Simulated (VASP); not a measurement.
Method: LDA (Ceperley-Alder, Perdew-Zunger), VASP's LDA PAW potentials (set 64) (plane waves; VASP).

VASP ran on this input.

### INCAR
```
! general
SYSTEM  = SiRh
PREC    = Accurate
ENCUT   = 400
LREAL   = .FALSE.   ! projection in real space or not
LASPH   = .TRUE.   ! aspherical one-centre terms

! electronic loop
EDIFF   = 1E-7   ! SCF stop (eV)
NELM    = 100   ! most electronic steps
ALGO    = Normal
LMAXMIX = 4   ! l cut-off of mixed one-centre charges

! smearing
ISMEAR  = -5   ! tetrahedra, Bloechl

! ions
ISIF    = 2

! output
LWAVE   = .FALSE.
LCHARG  = .TRUE.
LORBIT  = 11   ! lm-projected
NEDOS   = 601

! other
LEFG    = .TRUE.
```

File POSCAR:
```
SiRh
1
    5.4977860073    -0.0000000000     0.0000000000
    0.0000000000     3.0467349304     0.0000000000
    0.0000000000     0.0000000000     6.3293307820
Si Rh
4 4
Direct
  0.1852073204   0.2500000000   0.4434263975
  0.8147926796   0.7500000000   0.5565736025
  0.3147926796   0.7500000000   0.9434263975
  0.6852073204   0.2500000000   0.0565736025
  0.0031237820   0.2500000000   0.7981302322
  0.9968762180   0.7500000000   0.2018697678
  0.4968762180   0.7500000000   0.2981302322
  0.5031237820   0.2500000000   0.7018697678
```

### KPOINTS
```
Automatic mesh
0
Gamma
6 11 6
0 0 0
```

POTCAR, in this order: Si Rh_pv (LDA.64 set). Program: vasp_std.

The run wrote:

OSZICAR:
```
       N       E                     dE             d eps       ncg     rms          rms(c)
DAV:   1     0.706263052419E+03    0.70626E+03   -0.38706E+04  9768   0.146E+03
DAV:   2    -0.314523174788E+02   -0.73772E+03   -0.71588E+03  9252   0.457E+02
DAV:   3    -0.675492763563E+02   -0.36097E+02   -0.35342E+02 10349   0.966E+01
DAV:   4    -0.682505012969E+02   -0.70122E+00   -0.69938E+00 10083   0.131E+01
DAV:   5    -0.682610014249E+02   -0.10500E-01   -0.10497E-01 10108   0.167E+00    0.274E+01
DAV:   6    -0.662869093186E+02    0.19741E+01   -0.19766E+01  9329   0.274E+01    0.745E+00
DAV:   7    -0.657994558039E+02    0.48745E+00   -0.37595E+00  9244   0.126E+01    0.714E+00
DAV:   8    -0.656828117648E+02    0.11664E+00   -0.31396E-01  9589   0.326E+00    0.915E-01
DAV:   9    -0.656797086164E+02    0.31031E-02   -0.21128E-02 10051   0.734E-01    0.455E-01
DAV:  10    -0.656795836447E+02    0.12497E-03   -0.22715E-03  9617   0.335E-01    0.114E-01
DAV:  11    -0.656794919576E+02    0.91687E-04   -0.87170E-04  9539   0.191E-01    0.262E-02
DAV:  12    -0.656794808827E+02    0.11075E-04   -0.29886E-05  9716   0.288E-02    0.137E-02
DAV:  13    -0.656794767968E+02    0.40859E-05   -0.21004E-06  9076   0.668E-03    0.546E-03
DAV:  14    -0.656794753237E+02    0.14731E-05   -0.40614E-07  8568   0.339E-03    0.609E-04
DAV:  15    -0.656794751785E+02    0.14523E-06   -0.16468E-08  5305   0.717E-04    0.231E-04
DAV:  16    -0.656794752473E+02   -0.68818E-07   -0.37571E-09  5260   0.332E-04
   1 F= -.65679475E+02 E0= -.65679475E+02  d E =0.000000E+00
```

OUTCAR:
```
------------------------ aborting loop because EDIFF is reached ----------------------------------------
  FORCE on cell =-STRESS in cart. coord.  units (eV):
  Direction    XX          YY          ZZ          XY          YZ          ZX
  --------------------------------------------------------------------------------------
  Total        0.0794175     -0.0928317      0.0873974      0.0000000      0.0000000      0.0000000
  in kB        1.2001807     -1.4028997      1.3207747      0.0000000      0.0000000      0.0000000
  external PRESSURE =       0.3726852 kB  Pullay stress =       0.0000000 kB
  volume of cell :      106.02
      direct lattice vectors                 reciprocal lattice vectors
     5.497786007  0.000000000  0.000000000     0.181891401  0.000000000  0.000000000
     0.000000000  3.046734930  0.000000000     0.000000000  0.328220217  0.000000000
     0.000000000  0.000000000  6.329330782     0.000000000  0.000000000  0.157994587
  FREE ENERGIE OF THE ION-ELECTRON SYSTEM (eV)
  ---------------------------------------------------
  free  energy   TOTEN  =       -65.6794752473 eV

  energy  without entropy=      -65.6794752473  energy(sigma->0) =      -65.67947525

 total charge

# of ion       s       p       d       tot
------------------------------------------
    1        0.758   0.880   0.000   1.638
    2        0.758   0.880   0.000   1.638
    3        0.758   0.880   0.000   1.638
    4        0.758   0.880   0.000   1.638
    5        0.389   6.373   7.324  14.086
    6        0.389   6.373   7.324  14.086
    7        0.389   6.373   7.324  14.086
    8        0.389   6.373   7.324  14.086
--------------------------------------------------
tot          4.588  29.009  29.297  62.895

 Electric field gradients after diagonalization (V/A^2)
 (convention: |V_zz| > |V_xx| > |V_yy|)
----------------------------------------------------------------------
 ion       V_xx      V_yy      V_zz     asymmetry (V_yy - V_xx)/ V_zz
----------------------------------------------------------------------
   1      26.229     6.768   -32.996       0.590
   2      26.229     6.768   -32.996       0.590
   3      26.229     6.768   -32.996       0.590
   4      26.229     6.768   -32.996       0.590
   5     -60.062   -13.728    73.790       0.628
   6     -60.062   -13.728    73.790       0.628
   7     -60.062   -13.728    73.790       0.628
   8     -60.062   -13.728    73.790       0.628
```
(Selected blocks of OUTCAR.)

For a metal the tetrahedron method with Blöchl corrections gives inexact stress and forces.

The structure comes from a computed database's SiRh entry (Pnma); how it stands against other phases isn't given here. It was relaxed first.
